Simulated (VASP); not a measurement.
All values below come from LDA (Ceperley-Alder, Perdew-Zunger), VASP's LDA PAW potentials (set 64) (plane waves; VASP).

VASP input:

KPOINTS:
```
Automatic mesh
0
Gamma
11 11 3
0 0 0
```

POSCAR:
```
La
1.0
  1.6505709594  -2.8588730985   0.0000000000
  1.6505709594   2.8588730985   0.0000000000
  0.0000000000   0.0000000000  10.7732493063
La
4
Cartesian
  0.0000000000   0.0000000000   5.3866246532
  0.0000000000   0.0000000000   0.0000000000
  1.6505709594   0.9529596054   2.6933123266
  1.6505709594  -0.9529596054   8.0799369797
```

### INCAR
```
NSW  =  40
PREC  =  Accurate
EDIFFG  =  -0.02
LCHARG  =  .False.
SYSTEM  =  La
SIGMA  =  0.1   # width (eV)
ENCUT  =  500   # plane-wave cut-off (eV)
LREAL  =  .False.   # projection in real space or not
PSTRESS  =  100   # kbar
LMAXMIX  =  6   # l cut-off of mixed one-centre charges
ALGO  =  Normal
IBRION  =  2
LASPH  =  .True.
EDIFF  =  1E-6   # SCF stop (eV)
ISIF  =  3   # ions, shape and volume
NELM  =  100   # most electronic steps
LWAVE  =  .False.
ISMEAR  =  1
```

POTCAR, in this order: La (LDA.64 set). Program: vasp_std.

What VASP printed:

OSZICAR:
```
       N       E                     dE             d eps       ncg     rms          rms(c)
DAV:   1     0.551128221172E+03    0.55113E+03   -0.14321E+04  1696   0.245E+03
DAV:   2     0.114435494527E+03   -0.43669E+03   -0.43097E+03  2464   0.493E+02
DAV:   3    -0.340809805648E+01   -0.11784E+03   -0.11682E+03  3114   0.296E+02
DAV:   4    -0.192655315688E+02   -0.15857E+02   -0.15589E+02  3088   0.116E+02
DAV:   5    -0.215758457461E+02   -0.23103E+01   -0.22415E+01  3272   0.350E+01    0.880E+00
DAV:   6    -0.216318831190E+02   -0.56037E-01   -0.36358E+00  3128   0.153E+01    0.448E+00
DAV:   7    -0.215638976458E+02    0.67985E-01   -0.76527E-01  3176   0.561E+00    0.925E-01
DAV:   8    -0.215752047894E+02   -0.11307E-01   -0.16771E-01  3248   0.267E+00    0.335E-01
DAV:   9    -0.215793288266E+02   -0.41240E-02   -0.49752E-02  3128   0.120E+00    0.311E-01
DAV:  10    -0.215797353170E+02   -0.40649E-03   -0.92976E-03  3072   0.531E-01    0.552E-02
DAV:  11    -0.215798569532E+02   -0.12164E-03   -0.18871E-03  3304   0.169E-01    0.197E-02
DAV:  12    -0.215799055085E+02   -0.48555E-04   -0.43536E-04  2792   0.761E-02    0.151E-02
DAV:  13    -0.215799108650E+02   -0.53565E-05   -0.84666E-05  2008   0.388E-02    0.747E-03
DAV:  14    -0.215799129942E+02   -0.21292E-05   -0.16109E-05  1736   0.260E-02    0.399E-03
DAV:  15    -0.215799132967E+02   -0.30254E-06   -0.34623E-06  1648   0.116E-02
   1 F= -.15233984E+02 E0= -.15232548E+02  d E =-.152340E+02
       N       E                     dE             d eps       ncg     rms          rms(c)
DAV:   1    -0.215920068287E+02   -0.12094E-01   -0.80055E-01  2534   0.166E+01    0.452E-01
DAV:   2    -0.215855791012E+02    0.64277E-02   -0.33100E-02  2984   0.197E+00    0.235E-01
DAV:   3    -0.215832023576E+02    0.23767E-02   -0.12121E-02  3128   0.113E+00    0.553E-02
DAV:   4    -0.215832155078E+02   -0.13150E-04   -0.78401E-04  2960   0.261E-01    0.321E-02
DAV:   5    -0.215832171674E+02   -0.16596E-05   -0.67926E-05  3040   0.744E-02    0.176E-02
DAV:   6    -0.215832176532E+02   -0.48582E-06   -0.11902E-05  2128   0.288E-02    0.176E-03
DAV:   7    -0.215832177598E+02   -0.10660E-06   -0.13992E-06  1528   0.183E-02
   2 F= -.15236494E+02 E0= -.15234915E+02  d E =-.250993E-02
       N       E                     dE             d eps       ncg     rms          rms(c)
DAV:   1    -0.216054822109E+02   -0.22265E-01   -0.18118E+00  2458   0.250E+01    0.678E-01
DAV:   2    -0.215910894350E+02    0.14393E-01   -0.73659E-02  2990   0.291E+00    0.352E-01
DAV:   3    -0.215857723610E+02    0.53171E-02   -0.27157E-02  3136   0.169E+00    0.823E-02
DAV:   4    -0.215858050516E+02   -0.32691E-04   -0.16415E-03  2976   0.380E-01    0.472E-02
DAV:   5    -0.215858108691E+02   -0.58175E-05   -0.13938E-04  3192   0.105E-01    0.234E-02
DAV:   6    -0.215858112305E+02   -0.36141E-06   -0.29290E-05  2376   0.435E-02    0.271E-03
DAV:   7    -0.215858114508E+02   -0.22027E-06   -0.29395E-06  1656   0.209E-02
   3 F= -.15238332E+02 E0= -.15236823E+02  d E =-.434727E-02
```

### OUTCAR
```
------------------------ aborting loop because EDIFF is reached ----------------------------------------
  FORCE on cell =-STRESS in cart. coord.  units (eV):
  Direction    XX          YY          ZZ          XY          YZ          ZX
  --------------------------------------------------------------------------------------
  Total        6.4220755      6.4220776      6.3396976      0.0000000      0.0000000      0.0000000
  in kB      101.1752018    101.1752349     99.8773978      0.0000000      0.0000000      0.0000000
  external PRESSURE =       0.7426115 kB  Pullay stress =     100.0000000 kB
  volume of cell :      101.70
      direct lattice vectors                 reciprocal lattice vectors
     1.660965053 -2.876876332  0.000000000     0.301029813 -0.173799615 -0.000000000
     1.660965053  2.876876332  0.000000000     0.301029813  0.173799615  0.000000000
     0.000000000 -0.000000000 10.641435667    -0.000000000  0.000000000  0.093972283
 POSITION                                       TOTAL-FORCE (eV/Angst)
 -----------------------------------------------------------------------------------
      0.00000     -0.00000      5.32072        -0.000000     -0.000000      0.000000
      0.00000     -0.00000      0.00000        -0.000000     -0.000000      0.000000
      1.66097      0.95896      2.66036         0.000000      0.000000      0.000000
      1.66097     -0.95896      7.98108         0.000000     -0.000000      0.000000
 -----------------------------------------------------------------------------------
    total drift:                               -0.000000     -0.000000      0.000000
  FREE ENERGIE OF THE ION-ELECTRON SYSTEM (eV)
  ---------------------------------------------------
  free  energy   TOTEN  =       -21.5858114508 eV

  energy  without entropy=      -21.5812840898  energy(sigma->0) =      -21.58430233
  enthalpy is  TOTEN    =       -15.2383316809 eV   P V=        6.3474797698

 reached required accuracy - stopping structural energy minimisation
```
(Selected blocks of OUTCAR.)

File CONTCAR:
```
La
   1.00000000000000
     1.6609650532180766   -2.8768763319657364    0.0000000000000000
     1.6609650532180766    2.8768763319657364    0.0000000000000000
     0.0000000000000000   -0.0000000000000000   10.6414356671857782
  La
     4
Direct
     0.0000000000000000    0.0000000000000000    0.5000000000000000
     0.0000000000000000    0.0000000000000000    0.0000000000000000
     0.3333330000000032    0.6666669999999968    0.2500000000000000
     0.6666669999999968    0.3333330000000032    0.7500000000000000
```

**OUTCAR**
```
 val. band max:       12.0323623512   @ k =   0.3636   0.2727   0.0000

 cond. band min:      12.0750456150   @ k =   0.0909   0.0909   0.3333


 Fermi energy:        12.0632339063

 k-point     1 :       0.0000    0.0000    0.0000
  band No.  band energies     occupation
      1     -20.7465      2.00000
      2     -20.3508      2.00000
      3     -20.3498      2.00000
      4     -19.9022      2.00000
      5      -6.1602      2.00000
      6      -4.4177      2.00000
      7      -4.4113      2.00000
      8      -2.8886      2.00000
      9      -2.8886      2.00000
     10      -2.6338      2.00000
     11      -2.6338      2.00000
     12      -2.6325      2.00000
     13      -2.6325      2.00000
     14      -2.3610      2.00000
     15      -2.3610      2.00000
     16      -2.2717      2.00000
     17       9.6759      2.00000
     18       9.7538      2.00000
     19      10.5174      2.00000
     20      10.6158      2.00000
     21      12.9693     -0.00000
     22      13.1830     -0.00000
     23      13.2470     -0.00000
     24      13.2646     -0.00000
     25      13.2692     -0.00000
     26      13.4167     -0.00000

 k-point     2 :       0.0909    0.0000    0.0000
  band No.  band energies     occupation
      1     -20.6975      2.00000
      2     -20.3127      2.00000
      3     -20.3116      2.00000
      4     -19.8782      2.00000
      5      -6.0780      2.00000
      6      -4.4455      2.00000
      7      -4.4381      2.00000
      8      -3.1601      2.00000
      9      -2.9754      2.00000
     10      -2.8363      2.00000
     11      -2.8238      2.00000
     12      -2.6917      2.00000
     13      -2.6911      2.00000
     14      -2.6198      2.00000
     15      -2.3871      2.00000
     16      -2.3145      2.00000
     17      10.0487      2.00000
     18      10.0923      2.00000
     19      10.8328      2.00000
     20      10.9721      2.00000
     21      12.1608     -0.04486
     22      12.4564     -0.00000
...
```

The material is elemental La in the dhcp structure, its phase at ambient conditions. This run relaxes it under an external pressure of 10 GPa, where real La has already left dhcp for fcc-type phases, so the cell is that of a compressed, metastable dhcp phase. Symmetry was kept, so distortions that lower it aren't found.
